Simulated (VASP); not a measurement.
# Pd in VASP: single point with PBE

Aim: the single point of Pd with PBE.

Everything below comes from runs of VASP 6.6.1. Logs are shortened: lines on timing, memory, paths and dates and some standing lists are left out, and cuts for length are marked.

### Step 1. The cell of the first run

The cell holds a slab with vacuum, 1 atom: a = 2.740 Å, b = 2.740 Å, c = 14.000 Å, α = 90.00°, β = 90.00°, γ = 90.00°.

### Step 2. Single point, PBE, collinear spin, ferromagnetic start

File INCAR:

```
SYSTEM = Pd
ALGO     = Normal         ! electronic algorithm
EDIFF    = 1E-6           ! SCF threshold, eV
ENCUT    = 520            ! plane-wave cutoff, eV
GGA      = PE             ! functional
ISIF     = 2              ! what is computed and relaxed
ISMEAR   = -1             ! smearing method
ISPIN    = 2              ! spin polarisation
LASPH    = .TRUE.         ! aspherical terms in the spheres
LCHARG   = .TRUE.         ! write CHGCAR
LELF     = .TRUE.         ! ELF
LMAXMIX  = 4              ! l up to which the mixer works
LORBIT   = 11             ! projections on sites
LREAL    = .FALSE.        ! projectors in reciprocal space
LVHAR    = .TRUE.       
LWAVE    = .FALSE.        ! write WAVECAR
MAGMOM   = 0.45           ! initial moments
NBANDS   = 15             ! bands
NELM     = 150            ! most SCF steps
NUPDOWN  = 0.45           ! fixed moment
PREC     = Accurate       ! precision mode
SIGMA    = 0.1            ! smearing width, eV
```

File KPOINTS:

```
k-points
0
G
  20 20 1
  0 0 0
```

File POSCAR:

```
Pd
1.0
    2.7400000000      0.0000000000      0.0000000000
    0.0000000000      2.7400000000      0.0000000000
    0.0000000000      0.0000000000     14.0000000000
Pd
1
Direct
    0.0000000000      0.0000000000      0.5000000000
```

Potentials or basis: VASP PAW PBE potentials, release 64 (Pd).

Started as:

```console
cat potpaw_PBE.64/Pd/POTCAR > POTCAR
mpirun -np 1 vasp_std > vasp.out
```

OUTCAR:

```text
SYSTEM = Pd
   EDIFF = 1E-6
   ENCUT = 520
   GGA = PE
   ISIF = 2
   ISMEAR = -1
   ISPIN = 2
   LASPH = .TRUE.
   LORBIT = 11
   LREAL = .FALSE.
   NELM = 150
   NUPDOWN = 0.45
   PREC = Accurate

 ion  position               nearest neighbor table
   1  0.000  0.000  0.500-

  LATTYP: Found a simple tetragonal cell.
 ALAT       =     2.7400000000
 C/A-ratio  =     5.1094890511

  Lattice vectors:

 A1 = (   2.7400000000,   0.0000000000,   0.0000000000)
 A2 = (   0.0000000000,   2.7400000000,   0.0000000000)
 A3 = (   0.0000000000,   0.0000000000,  14.0000000000)

Analysis of symmetry for initial positions (statically):
=====================================================================
 Subroutine PRICEL returns:
 Original cell was already a primitive cell.

 Routine SETGRP: Setting up the symmetry group for a
 simple tetragonal supercell.

 Subroutine GETGRP returns: Found 16 space group operations
 (whereof 16 operations were pure point group operations)
 out of a pool of 16 trial point group operations.

The static configuration has the point symmetry D_4h.

Analysis of symmetry for dynamics (positions and initial velocities):
=====================================================================
 Subroutine PRICEL returns:
 Original cell was already a primitive cell.

 Routine SETGRP: Setting up the symmetry group for a
 simple tetragonal supercell.

 Subroutine GETGRP returns: Found 16 space group operations
 (whereof 16 operations were pure point group operations)
 out of a pool of 16 trial point group operations.

The dynamic configuration has the point symmetry D_4h.

Analysis of structural, dynamic, and magnetic symmetry:
=====================================================================
 Subroutine PRICEL returns:
 Original cell was already a primitive cell.

 Routine SETGRP: Setting up the symmetry group for a
 simple tetragonal supercell.

 Subroutine GETGRP returns: Found 16 space group operations
 (whereof 16 operations were pure point group operations)
 out of a pool of 16 trial point group operations.

The overall configuration has the point symmetry D_4h.

 Subroutine INISYM returns: Found 16 space group operations
 (whereof 16 operations are pure point group operations),
 and found     1 'primitive' translations

----------------------------------------------------------------------------------------

                                     Primitive cell

  volume of cell :     105.1064

  direct lattice vectors                    reciprocal lattice vectors
     2.740000000  0.000000000  0.000000000     0.364963504  0.000000000  0.000000000
     0.000000000  2.740000000  0.000000000     0.000000000  0.364963504  0.000000000
     0.000000000  0.000000000 14.000000000     0.000000000  0.000000000  0.071428571

  length of vectors
     2.740000000  2.740000000 14.000000000     0.364963504  0.364963504  0.071428571

  position of ions in fractional coordinates (direct lattice)
     0.000000000  0.000000000  0.500000000

  ion indices of the primitive-cell ions
   primitive index   ion index
                 1           1

----------------------------------------------------------------------------------------

 KPOINTS: k-points

Automatic generation of k-mesh.
 Grid dimensions read from file:
 generate k-points for:   20   20    1

 Generating k-lattice:

  Cartesian coordinates                     Fractional coordinates (reciprocal lattice)
     0.018248175  0.000000000  0.000000000     0.050000000  0.000000000  0.000000000
     0.000000000  0.018248175  0.000000000     0.000000000  0.050000000  0.000000000
     0.000000000  0.000000000  0.071428571     0.000000000  0.000000000  1.000000000

  Length of vectors
     0.018248175  0.018248175  0.071428571

  Shift w.r.t. Gamma in fractional coordinates (k-lattice)
     0.000000000  0.000000000  0.000000000

 Subroutine IBZKPT returns following result:
 ===========================================

 Found     66 irreducible k-points:

 Following reciprocal coordinates:
            Coordinates               Weight
  0.000000  0.000000  0.000000      1.000000
  0.050000  0.000000  0.000000      4.000000
  0.100000  0.000000  0.000000      4.000000
  0.150000  0.000000  0.000000      4.000000
  0.200000  0.000000  0.000000      4.000000
  0.250000  0.000000  0.000000      4.000000
[... 16 lines left out ...]
  0.150000  0.100000  0.000000      8.000000
  0.200000  0.100000  0.000000      8.000000
 [... further k-points ...]
   k-points           NKPTS =     66   k-points in BZ     NKDIM =     66   number of bands    NBANDS=     15
   number of dos      NEDOS =    301   number of ions     NIONS =      1
   total plane-waves  NPLWV =  43200
   dimension x,y,z NGX =    20 NGY =   20 NGZ =  108
   dimension x,y,z NGXF=    40 NGYF=   40 NGZF=  216
   ions per type =               1
   NGX,Y,Z   is equivalent  to a cutoff of  12.13, 12.13, 12.82 a.u.
   NGXF,Y,Z  is equivalent  to a cutoff of  24.27, 24.27, 25.65 a.u.
 SYSTEM =  Pd
   PREC   = accura    normal or accurate (medium, high low for compatibility)
   ISTART =      0    job   : 0-new  1-cont  2-samecut
   ICHARG =      2    charge: 1-file 2-atom 10-const
   ISPIN  =      2    spin polarized calculation?
   LNONCOLLINEAR =      F non collinear calculations
   LSORBIT =      F    spin-orbit coupling
   LASPH  =      T    aspherical Exc in radial PAW
   ENCUT  =  520.0 eV  38.22 Ry    6.18 a.u.   5.09  5.09 26.03*2*pi/ulx,y,z
   NELM   =    150;   NELMIN=  2; NELMDL= -5     # of ELM steps
   EDIFF  = 0.1E-05   stopping-criterion for ELM
   LREAL  =      F    real-space projection
   EDIFFG = 0.1E-04   stopping-criterion for IOM
   NSW    =      0    number of steps for IOM
   IBRION =     -1    ionic relax: 0-MD 1-quasi-New 2-CG
   NFREE  =      0    steps in history (QN), initial steepest desc. (CG)
   ISIF   =      2    stress and relaxation
   ISYM   =      2    0-nonsym 1-usesym 2-fastsym
   POTIM  = 0.5000    time-step for ionic-motion
   TEBEG  =    0.0;   TEEND  =   0.0 temperature during run
   PSTRESS=    0.0 pullay stress
   NELECT =      10.0000    total number of electrons
   NUPDOWN=       0.4500    fix difference up-down
   EMIN   =  10.00;   EMAX   =-10.00  energy-range for DOS
   EFERMI =   0.00;   METHOD = LEGACY
   ISMEAR =    -1;   SIGMA  =   0.10  broadening in eV -4-tet -1-fermi 0-gaus
   EFERMI_NEDOS =   21; number of points for ismear=-14 and -15
   IALGO  =     38    algorithm
   IMIX   =      4    mixing-type and parameters
     AMIX     =   0.40;   BMIX     =  1.00
     AMIX_MAG =   1.60;   BMIX_MAG =  1.00
  volume/ion in A,a.u.               =     105.11       709.29
  Fermi-wavevector in a.u.,A,eV,Ry     =   0.747363  1.412312  7.599560  0.558552
  Thomas-Fermi vector in A             =   1.843401
   LORBIT       =     11    0 simple, 1 ext, 2 COOP (PROOUT), +10 PAW based schemes
   GGA     = PE    functional components
   LHFCALC =     F    Hartree Fock is set to
   AEXX    =    0.0000 exact exchange contribution
   IVDW    =     0    specifies the selected vdW correction
   LEPSILON=     F    determine dielectric tensor
   LRPA    =     F    only Hartree local field effects (RPA)
 spin polarized calculation
  energy-cutoff  :      520.00
  volume of cell :      105.11
 maximum number of plane-waves:      2855
   NGX = 11   NGY = 11   NGZ = 53

 number of electron      10.0000005 magnetization       0.4500000

 Free energy of the ion-electron system (eV)
  ---------------------------------------------------
  ext. energy  EPLUGINS =         0.00000000
  ---------------------------------------------------
  free energy    TOTEN  =        -3.70962624 eV

  energy without entropy =       -3.63044057  energy(sigma->0) =       -3.67003340

 E-fermi :  -3.5096     XC(G=0):  -3.1482

 val. band max:       -3.4111808866   @ k =   0.3000   0.1000   0.0000
 cond. band min:      -3.5071183788   @ k =   0.1500   0.1000   0.0000
 fundamental gap:     -0.0959374922
 Fermi energy:        -3.3994812933

 spin component 1

 k-point     1 :       0.0000    0.0000    0.0000
  band No.  band energies     occupation
      1      -7.1676      1.00000
      2      -6.8818      1.00000
      3      -4.6652      1.00000
      4      -3.8811      0.99197
      5      -3.8811      0.99197
      6      -3.5300      0.78672
      7      -1.1015      0.00000
      8       1.8264      0.00000
      9       2.9404      0.00000
     10       3.4654      0.00000
     11       6.4517      0.00000
     12       7.2808      0.00000
     13      11.6518      0.00000
     14      12.6618      0.00000
     15      14.1063      0.00000
[... 397 lines left out ...]
 k-point    24 :       0.2000    0.1000    0.0000
  band No.  band energies     occupation
      1      -6.5059      1.00000
      2      -5.8207      1.00000
      3      -4.7122      1.00000
      4      -4.3738      0.99994
      5      -4.0328      0.99823
      6      -3.9353      0.99531
      7       0.4175      0.00000
      8       2.7967      0.00000
      9       4.0328      0.00000
     10       4.4069      0.00000
     11       7.5568      0.00000
     12       8.1560      0.00000
     13       9.3262      0.00000
     14      12.7039      0.00000
     15      12.8459      0.00000

 [... further k-points ...]

 spin component 2

 k-point     1 :       0.0000    0.0000    0.0000
  band No.  band energies     occupation
      1      -7.0545      1.00000
      2      -6.6736      1.00000
      3      -4.4635      0.99993
      4      -3.5372      0.56858
      5      -3.5372      0.56858
      6      -3.1478      0.02612
      7      -1.0360      0.00000
      8       1.8527      0.00000
      9       2.9577      0.00000
     10       3.5153      0.00000
     11       6.4847      0.00000
     12       7.3208      0.00000
     13      11.6899      0.00000
     14      12.6997      0.00000
     15      14.2344      0.00000
[... 397 lines left out ...]
 k-point    24 :       0.2000    0.1000    0.0000
  band No.  band energies     occupation
      1      -6.3266      1.00000
      2      -5.6524      1.00000
      3      -4.4041      0.99987
      4      -4.1435      0.99824
      5      -3.6948      0.86431
      6      -3.6125      0.73662
      7       0.5066      0.00000
      8       2.8218      0.00000
      9       4.0550      0.00000
     10       4.4555      0.00000
     11       7.5938      0.00000
     12       8.1944      0.00000
     13       9.4354      0.00000
     14      12.7539      0.00000
     15      12.8948      0.00000

 [... further k-points ...]
[... 5 lines left out ...]
  --------------------------------------------------------------------------------------
  -------------------------------------------------------------------------------------
  Total       -2.1436853     -2.1436853     -0.0074934      0.0000000      0.0000000      0.0000000
  in kB      -32.6770205    -32.6770205     -0.1142243      0.0000000      0.0000000      0.0000000
  external PRESSURE =     -21.8227551 kB  Pullay stress =       0.0000000 kB

 VOLUME and BASIS-vectors are now :
 -----------------------------------------------------------------------------
  energy-cutoff  :      520.00
  volume of cell :      105.11
      direct lattice vectors                 reciprocal lattice vectors
     2.740000000  0.000000000  0.000000000     0.364963504  0.000000000  0.000000000
     0.000000000  2.740000000  0.000000000     0.000000000  0.364963504  0.000000000
     0.000000000  0.000000000 14.000000000     0.000000000  0.000000000  0.071428571

 POSITION                                       TOTAL-FORCE (eV/Angst)
 -----------------------------------------------------------------------------------
      0.00000      0.00000      7.00000         0.000000      0.000000      0.000000
 -----------------------------------------------------------------------------------
    total drift:                                0.000000      0.000000      0.000000

  FREE ENERGIE OF THE ION-ELECTRON SYSTEM (eV)
  ---------------------------------------------------
  free  energy   TOTEN  =        -3.7096262389 eV

  energy  without entropy=       -3.6304405706  energy(sigma->0) =       -3.67003340

 total charge

# of ion       s       p       d       tot
------------------------------------------
    1        0.396   0.150   8.520   9.065

 magnetization (x)

# of ion       s       p       d       tot
------------------------------------------
    1        0.017   0.002   0.416   0.435
```

Wall time 3.4 min (1 thread of Intel Xeon Platinum 8488C (Sapphire Rapids), shared host); peak memory 0.32 GiB.

What came out:

```yaml
Free_energy: -3.7096 eV
Net_moment: 0.45 μB per cell
Site_moments: Pd +0.43 μB
Valence_electrons_inside_the_program's_atomic_spheres: Pd 9.06
```

Caveat: the total moment is fixed, so each spin has its own Fermi level.
